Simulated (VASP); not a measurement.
**Ge in VASP: how settings move the PBE single point**

Aim: see what changed inputs do to the PBE single point of Ge in the diamond structure, under -3.0 % strain along z alone.

The runs shown are made with VASP 6.6.1. PAW datasets, plane waves. Spin-unpolarised throughout; all numbers are computed.

**1. The cell**

The cell comes from an earlier relaxation with r2SCAN in another program, then strained, with the atoms relaxed again.

The symmetry is I4_1/amd (No. 141, tetragonal); conventional cell a = 4.012 Å, c = 5.504 Å, 22.15 Å³ an atom. Near Ge stand 4 Ge at 2.43 Å.

Coordinates:

```
CELL_PARAMETERS angstrom
0.00000 2.83687 2.75177
2.83687 0.00000 2.75177
2.83687 2.83687 0.00000
ATOMIC_POSITIONS crystal
Ge 0.00000 0.00000 0.00000
Ge 0.25000 0.25000 0.25000
```

**2. The reference run**

The input, INCAR:

```
ENCUT = 520.000000
SIGMA = 0.020000
EDIFF = 1.00e-07
GGA = PE
PREC = Accurate
IBRION = -1
ISIF = 2
ISMEAR = -1
NBANDS = 21
NELM = 120
NSW = 0
LASPH = .TRUE.
LCHARG = .FALSE.
LWAVE = .FALSE.
LREAL = .FALSE.
```

The input, KPOINTS:

```
KPOINTS created by Atomic Simulation Environment
0
Gamma
8 8 8
0 0 0
```

The input, POSCAR:

```
Ge
 1.0000000000000000
     0.0000000000000000    2.8368735120999999    2.7517673067000001
     2.8368735120999999    0.0000000000000000    2.7517673067000001
     2.8368735120999999    2.8368735120999999    0.0000000000000000
 Ge
   2
Cartesian
  0.0000000000000000  0.0000000000000000  0.0000000000000000
  1.4184367560500000  1.4184367560500000  1.3758836533500001
```

A file KPOINTS_OPT adds named points for the levels; it doesn't enter the self-consistent loop.

Potentials: the recommended PBE PAW datasets, 28 valence electrons.

Launch:

```
mpirun -np 1 vasp_std
```

The closing lines of the self-consistent loop in OSZICAR:

```text
DAV:  11    -0.896571419720E+01   -0.15869E-05   -0.54821E-06  2876   0.365E-02    0.174E-03
DAV:  12    -0.896571429904E+01   -0.10185E-06   -0.17836E-07  2306   0.543E-03    0.570E-04
DAV:  13    -0.896571429118E+01    0.78599E-08   -0.17661E-08  1639   0.203E-03
   1 F= -.89657143E+01 E0= -.89656518E+01  d E =-.124988E-03
```

Wall time 41 s (1 MPI rank of Intel Xeon Platinum 8488C, shared host); peak memory 0.22 GiB.

It gives: energy (σ→0) -8.9657 eV, pressure 5.26 GPa, gap on the mesh 0.07 eV.

**3. Variant 1**

The input, INCAR:

```
SIGMA = 0.020000
EDIFF = 1.00e-07
GGA = PE
PREC = Accurate
IBRION = -1
ISIF = 2
ISMEAR = -1
NBANDS = 21
NSW = 0
LASPH = .TRUE.
LCHARG = .FALSE.
LWAVE = .FALSE.
LREAL = .FALSE.
NELECT = 27
ALGO = Conjugate
ENCUT = 350
NELM = 76
```

KPOINTS is that of step 2.

POSCAR is that of step 2.

Launch:

```
mpirun -np 1 vasp_std
```

Printed to the terminal (iteration lines stand in OSZICAR):

```text
POSCAR found type information on POSCAR Ge
 POSCAR found :  1 types and       2 ions
 LDA part: xc-table for (Slater+PW92), standard interpolation
 POSCAR, INCAR and KPOINTS ok, starting setup
 FFT: planning ... GRIDC
 FFT: planning ... GRID_SOFT
 FFT: planning ... GRID
 WAVECAR not read
 entering main loop
 gam= 0.000 g(H,U,f)=  0.237E+00 0.450E-01 0.588E-04 ort(H,U,f) = 0.000E+00 0.000E+00 0.000E+00
 gam= 0.000 trial= 0.400  step=  0.2720 mean=  0.4000
 gam= 0.178 g(H,U,f)=  0.315E-01 0.187E-01 0.364E-04 ort(H,U,f) =-0.284E-01 0.281E-01 0.473E-04
 gam= 0.178 trial= 0.387  step=  0.7357 mean=  0.3872
 gam= 0.220 g(H,U,f)=  0.736E-02 0.369E-02 0.111E-04 ort(H,U,f) =-0.979E-02 0.103E-01 0.288E-04
 gam= 0.220 trial= 0.422  step=  0.8187 mean=  0.4220
 gam= 0.449 g(H,U,f)=  0.446E-02 0.507E-03 0.188E-05 ort(H,U,f) =-0.209E-02 0.217E-02 0.803E-05
 gam= 0.449 trial= 0.462  step=  0.4205 mean=  0.4617
 gam= 0.180 g(H,U,f)=  0.851E-03 0.428E-04 0.246E-06 ort(H,U,f) =-0.284E-03 0.270E-03 0.204E-05
 gam= 0.180 trial= 0.458  step=  0.5433 mean=  0.4576
 gam= 0.121 g(H,U,f)=  0.991E-04 0.954E-05 0.420E-07 ort(H,U,f) =-0.196E-04 0.283E-04 0.254E-06
 gam= 0.121 trial= 0.466  step=  0.6203 mean=  0.4662
 gam= 0.210 g(H,U,f)=  0.202E-04 0.252E-05 0.116E-07 ort(H,U,f) =-0.249E-05 0.645E-05 0.382E-07
 gam= 0.210 trial= 0.482  step=  0.5614 mean=  0.4816
 gam= 0.290 g(H,U,f)=  0.524E-05 0.136E-05 0.300E-08 ort(H,U,f) =-0.244E-05 0.252E-05 0.992E-08
 gam= 0.290 trial= 0.490  step=  0.5313 mean=  0.4896
 gam= 0.164 g(H,U,f)=  0.765E-06 0.321E-06 0.876E-09 ort(H,U,f) = 0.403E-07 0.102E-05 0.318E-08
 gam= 0.164 trial= 0.494  step=  0.5718 mean=  0.4937
 gam= 0.331 g(H,U,f)=  0.282E-06 0.778E-07 0.291E-09 ort(H,U,f) =-0.160E-07 0.236E-06 0.806E-09
 gam= 0.331 trial= 0.502  step=  1.2569 mean=  0.5015
 gam= 0.000 g(H,U,f)=  0.586E-06 0.296E-08 0.202E-10 ort(H,U,f) =-0.391E-06-0.163E-07-0.145E-09
 gam= 0.000 trial= 0.577  step=  0.3488 mean=  0.5771
 gam= 0.000 g(H,U,f)=  0.685E-07 0.340E-08 0.847E-11 ort(H,U,f) = 0.160E-06 0.144E-08 0.130E-10
 gam= 0.000 trial= 0.554  step=  0.5279 mean=  0.5543
 final diagonalization occupied
```

OSZICAR:

```text
N       E                     dE             d eps       ncg     rms           ort
DAV:   1     0.155462753044E+03    0.15546E+03   -0.10981E+04  1239   0.315E+03
DAV:   2     0.104389451840E+02   -0.14502E+03   -0.14150E+03  1239   0.514E+02
DAV:   3    -0.119794923678E+02   -0.22418E+02   -0.22326E+02  1239   0.126E+02
DAV:   4    -0.126433410900E+02   -0.66385E+00   -0.66364E+00  1239   0.259E+01
DAV:   5    -0.126532383509E+02   -0.98973E-02   -0.98971E-02  1239   0.335E+00
SDA:   6    -0.128248438474E+02   -0.17161E+00   -0.98971E-02  1239   0.282E+00   0.000E+00
CGA:   7    -0.128631608549E+02   -0.38317E-01   -0.38380E-01  1239   0.503E-01  -0.208E-03
CGA:   8    -0.128817481845E+02   -0.18587E-01   -0.18497E-01  1239   0.111E-01   0.570E-03
CGA:   9    -0.128863486163E+02   -0.46004E-02   -0.45800E-02  1239   0.497E-02   0.883E-04
CGA:  10    -0.128874010633E+02   -0.10524E-02   -0.10523E-02  1239   0.894E-03  -0.122E-04
CGA:  11    -0.128876437647E+02   -0.24270E-03   -0.24232E-03  1239   0.109E-03   0.886E-05
CGA:  12    -0.128876781049E+02   -0.34340E-04   -0.34032E-04  1239   0.228E-04   0.400E-05
CGA:  13    -0.128876847343E+02   -0.66294E-05   -0.66253E-05  1239   0.660E-05   0.975E-07
CGA:  14    -0.128876865184E+02   -0.17841E-05   -0.17621E-05  1239   0.109E-05   0.106E-05
CGA:  15    -0.128876868872E+02   -0.36881E-06   -0.36055E-06  1239   0.360E-06   0.221E-06
SDA:  16    -0.128876870061E+02   -0.11897E-06   -0.27213E-06  1239   0.589E-06  -0.407E-06
SDA:  17    -0.128876870900E+02   -0.83856E-07   -0.10273E-06  1239   0.719E-07   0.161E-06
   1 F= -.12887687E+02 E0= -.12887340E+02  d E =-.693660E-03
```

From OUTCAR:

```text
k-points           NKPTS =     59   k-points in BZ     NKDIM =     59   number of bands    NBANDS=     21

   NELECT =      27.0000    total number of electrons

   dimension x,y,z NGX =    24 NGY =   24 NGZ =   24
   dimension x,y,z NGXF=    48 NGYF=   48 NGZF=   48

  energy-cutoff  :      350.00
  volume of cell :       44.29
      direct lattice vectors                 reciprocal lattice vectors
     0.000000000  2.836873512  2.751767307    -0.176250368  0.176250368  0.181701410
     2.836873512  0.000000000  2.751767307     0.176250368 -0.176250368  0.181701410
     2.836873512  2.836873512  0.000000000     0.176250368  0.176250368 -0.181701410

 k-points in reciprocal lattice and weights: KPOINTS created by Atomic Simulation Env
   0.00000000  0.00000000  0.00000000       0.002
   0.12500000 -0.00000000  0.00000000       0.016
   0.25000000 -0.00000000  0.00000000       0.016
   0.37500000  0.00000000  0.00000000       0.016
   0.50000000 -0.00000000  0.00000000       0.008
   0.12500000  0.12500000  0.00000000       0.004
   0.25000000  0.12500000  0.00000000       0.016
   0.37500000  0.12500000  0.00000000       0.016
[... 51 more k-points ...]

 E-fermi :   3.4057

 k-point     1 :       0.0000    0.0000    0.0000
  band No.  band energies     occupation
      1     -20.1363      2.00000
      2     -20.1325      2.00000
      3     -20.1325      2.00000
      4     -20.0918      2.00000
      5     -20.0880      2.00000
      6     -19.8814      2.00000
      7     -19.8814      2.00000
      8     -19.8681      2.00000
      9     -19.8638      2.00000
     10     -19.8522      2.00000
     11      -7.7236      2.00000
     12       5.0278      0.00000
     13       5.0278      0.00000
     14       5.2532      0.00000
     15       5.2737      0.00000
     16       7.8450      0.00000
     17       7.9924      0.00000
     18       7.9924      0.00000
     19      12.3835      0.00000
     20      14.7220      0.00000
     21      15.3161      0.00000

 k-point     2 :       0.1250   -0.0000    0.0000
  band No.  band energies     occupation
      1     -20.1432      2.00000
      2     -20.1398      2.00000
      3     -20.1312      2.00000
      4     -20.0807      2.00000
      5     -20.0769      2.00000
      6     -19.8920      2.00000
      7     -19.8881      2.00000
      8     -19.8759      2.00000
      9     -19.8501      2.00000
     10     -19.8478      2.00000
     11      -7.5329      2.00000
     12       2.7889      2.00000
     13       4.7034      0.00000
     14       4.8853      0.00000
     15       6.3424      0.00000
     16       8.3143      0.00000
     17       8.4153      0.00000
     18       8.8671      0.00000
     19      13.2423      0.00000
     20      14.0189      0.00000
     21      14.4248      0.00000

[... the tables of k-points 3 to 59 left out ...]

  Total       -7.0739844     -7.0739844     -7.2573138      0.0000000     -0.0000000      0.0000000
  in kB     -255.8898352   -255.8898352   -262.5214748      0.0000000     -0.0000000      0.0000000
  external PRESSURE =    -258.1003817 kB  Pullay stress =       0.0000000 kB

 POSITION                                       TOTAL-FORCE (eV/Angst)
 -----------------------------------------------------------------------------------
      0.00000      0.00000      0.00000        -0.000000     -0.000000      0.000000
      1.41844      1.41844      1.37588         0.000000      0.000000     -0.000000
 -----------------------------------------------------------------------------------
    total drift:                               -0.000000      0.000000      0.000000

  FREE ENERGIE OF THE ION-ELECTRON SYSTEM (eV)
  ---------------------------------------------------
  free  energy   TOTEN  =       -12.8876870900 eV

  energy  without entropy=      -12.8869934300  energy(sigma->0) =      -12.88734026
```

Wall time 21 s (1 MPI rank of Intel Xeon Platinum 8488C, shared host); peak memory 0.17 GiB.

Changed: NELECT = 27, ALGO = Conjugate, ENCUT = 350, NELM = 76. VASP runs to the end. Its total energy is on another scale than the reference's; the pressure goes from 5.3 to -25.8 GPa. The pressure of a charged cell depends on the background and is no physical response. The cell is charged, with a uniform background to balance it.

**4. Variant 2**

Edit INCAR of step 2 so:

```diff
@@ -9,3 +9,2 @@
 NBANDS = 21
-NELM = 120
 NSW = 0
@@ -15 +14,2 @@
 LREAL = .FALSE.
+NELM = 84
```

The input, KPOINTS:

```
KPOINTS created by Atomic Simulation Environment
0
Gamma
6 6 6
0 0 0
```

POSCAR is that of step 2.

Launch:

```
mpirun -np 1 vasp_std
```

Standard output, without the iteration lines:

```text
POSCAR found type information on POSCAR Ge
 POSCAR found :  1 types and       2 ions
 LDA part: xc-table for (Slater+PW92), standard interpolation
 POSCAR, INCAR and KPOINTS ok, starting setup
 FFT: planning ... GRIDC
 FFT: planning ... GRID_SOFT
 FFT: planning ... GRID
 WAVECAR not read
 entering main loop
```

OSZICAR:

```text
N       E                     dE             d eps       ncg     rms          rms(c)
DAV:   1     0.186409784244E+03    0.18641E+03   -0.14549E+04  1432   0.368E+03
DAV:   2     0.180791672116E+02   -0.16833E+03   -0.16294E+03  1260   0.615E+02
DAV:   3    -0.816093343407E+01   -0.26240E+02   -0.26062E+02  1425   0.141E+02
DAV:   4    -0.901518136329E+01   -0.85425E+00   -0.85380E+00  1428   0.297E+01
DAV:   5    -0.902917047306E+01   -0.13989E-01   -0.13989E-01  1440   0.418E+00    0.332E+00
DAV:   6    -0.896365681214E+01    0.65514E-01   -0.23189E-02  1415   0.142E+00    0.197E+00
DAV:   7    -0.892993722359E+01    0.33720E-01   -0.53447E-02  1430   0.201E+00    0.152E-01
DAV:   8    -0.893176966232E+01   -0.18324E-02   -0.61305E-03  1410   0.922E-01    0.465E-02
DAV:   9    -0.893192811721E+01   -0.15845E-03   -0.22965E-04  1438   0.195E-01    0.158E-02
DAV:  10    -0.893194197228E+01   -0.13855E-04   -0.33387E-05  1459   0.713E-02    0.683E-03
DAV:  11    -0.893194351635E+01   -0.15441E-05   -0.53771E-06  1428   0.359E-02    0.176E-03
DAV:  12    -0.893194364906E+01   -0.13271E-06   -0.18403E-07  1200   0.496E-03    0.564E-04
DAV:  13    -0.893194364763E+01    0.14261E-08   -0.17224E-08   845   0.175E-03
   1 F= -.89319436E+01 E0= -.89317958E+01  d E =-.295719E-03
```

Parts of OUTCAR:

```text
k-points           NKPTS =     30   k-points in BZ     NKDIM =     30   number of bands    NBANDS=     21

   NELECT =      28.0000    total number of electrons

   dimension x,y,z NGX =    30 NGY =   30 NGZ =   30
   dimension x,y,z NGXF=    60 NGYF=   60 NGZF=   60

  energy-cutoff  :      520.00
  volume of cell :       44.29
      direct lattice vectors                 reciprocal lattice vectors
     0.000000000  2.836873512  2.751767307    -0.176250368  0.176250368  0.181701410
     2.836873512  0.000000000  2.751767307     0.176250368 -0.176250368  0.181701410
     2.836873512  2.836873512  0.000000000     0.176250368  0.176250368 -0.181701410

 k-points in reciprocal lattice and weights: KPOINTS created by Atomic Simulation Env
   0.00000000  0.00000000  0.00000000       0.005
   0.16666667 -0.00000000  0.00000000       0.037
   0.33333333  0.00000000  0.00000000       0.037
   0.50000000 -0.00000000  0.00000000       0.019
   0.16666667  0.16666667  0.00000000       0.009
   0.33333333  0.16666667  0.00000000       0.037
   0.50000000  0.16666667  0.00000000       0.037
  -0.33333333  0.16666667  0.00000000       0.037
[... 22 more k-points ...]

 E-fermi :   5.3946

 k-point     1 :       0.0000    0.0000    0.0000
  band No.  band energies     occupation
      1     -19.6334      2.00000
      2     -19.6252      2.00000
      3     -19.6252      2.00000
      4     -19.5920      2.00000
      5     -19.5885      2.00000
      6     -19.3725      2.00000
      7     -19.3725      2.00000
      8     -19.3590      2.00000
      9     -19.3570      2.00000
     10     -19.3480      2.00000
     11      -7.7226      2.00000
     12       5.1421      1.99999
     13       5.1421      1.99999
     14       5.3737      1.47861
     15       5.4493      0.12176
     16       7.6839      0.00000
     17       7.8338      0.00000
     18       7.8338      0.00000
     19      11.7029      0.00000
     20      14.4501      0.00000
     21      15.0278      0.00000

 k-point     2 :       0.1667   -0.0000    0.0000
  band No.  band energies     occupation
      1     -19.6437      2.00000
      2     -19.6377      2.00000
      3     -19.6235      2.00000
      4     -19.5727      2.00000
      5     -19.5704      2.00000
      6     -19.3885      2.00000
      7     -19.3855      2.00000
      8     -19.3710      2.00000
      9     -19.3386      2.00000
     10     -19.3368      2.00000
     11      -7.3789      2.00000
     12       2.0572      2.00000
     13       4.5895      2.00000
     14       4.7757      2.00000
     15       6.2615      0.00000
     16       8.4526      0.00000
     17       8.5161      0.00000
     18       9.4915      0.00000
     19      13.0969      0.00000
     20      13.4320      0.00000
     21      13.7665      0.00000

[... the tables of k-points 3 to 30 left out ...]

  Total        1.2506218      1.2506218      1.8260562      0.0000000      0.0000000      0.0000000
  in kB       45.2392010     45.2392010     66.0546028      0.0000000      0.0000000      0.0000000
  external PRESSURE =      52.1776683 kB  Pullay stress =       0.0000000 kB

 POSITION                                       TOTAL-FORCE (eV/Angst)
 -----------------------------------------------------------------------------------
      0.00000      0.00000      0.00000         0.000000      0.000000     -0.000000
      1.41844      1.41844      1.37588        -0.000000     -0.000000      0.000000
 -----------------------------------------------------------------------------------
    total drift:                                0.000000      0.000000      0.000000

  FREE ENERGIE OF THE ION-ELECTRON SYSTEM (eV)
  ---------------------------------------------------
  free  energy   TOTEN  =        -8.9319436476 eV

  energy  without entropy=       -8.9316479288  energy(sigma->0) =       -8.93179579
```

It took 26 s on 1 MPI rank of Intel Xeon Platinum 8488C, shared host; peak memory 0.17 GiB.

Changed: NELM = 84, mesh 6×6×6. VASP runs to the end. Against the reference the energy moves by +16.9 meV/atom. These settings are too coarse to quote the result as the crystal's.

[end of part 1 of 2]
